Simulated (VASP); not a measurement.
Enthalpies of BeS started in several structure types, each of which keeps its space group, in meV/atom over the zinc blende form. These are PBEsol GGA, VASP's PBE PAW potentials (set 64) (plane waves; VASP 6.6.1) values and carry that method's errors.

```
P (GPa)  zinc blende  CsCl type  NiAs type  wurtzite  rock salt
-------  -----------  ---------  ---------  --------  ---------
0                  0       1415        448         6        489
5                  0       1353        386         6        427
10                 0       1293        328         7        370
20                 0       1178        223         8        266
30                 0       1070        128         9        171
45                 0        904         -1        10         42
```

Problem. Which of these forms is stable at each pressure?

Solution. The zinc blende form is lowest at zero pressure; NiAs type takes over from zinc blende near 45 GPa (by linear interpolation, static lattice, among these forms alone).

Structures that changed their space group on the way, and pressures that one of them lacks, are left out.
